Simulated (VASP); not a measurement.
Energy against volume of Mg2Si (antifluorite). All values below come from revTPSS meta-GGA, VASP's PBE PAW potentials (set 64) (plane waves; VASP). Run with 520 eV cut-off, 6×6×6 Γ-centred mesh, Gaussian smearing of 0.050 eV, potentials Mg Si.

```
V (Å³/atom)  E (eV/atom)
-----------  -----------
20.604          -4.43508
21.242          -4.43852
21.879          -4.43524
22.516          -4.42615
```

Task: Fit these four points and predict the energy of the run at 19.967 Å³/atom.

Result: A cubic in V^(−2/3), the third-order Birch-Murnaghan form, passes through the four points with V0 = 21.23 Å³/atom and B0 = 56 GPa, and gives -4.4239 eV/atom there. The run gave -4.4239 eV/atom, -0.0 meV/atom from the fit; all five points give B0 = 56 GPa.

The compound is Mg2Si in the antifluorite structure. It was relaxed first.
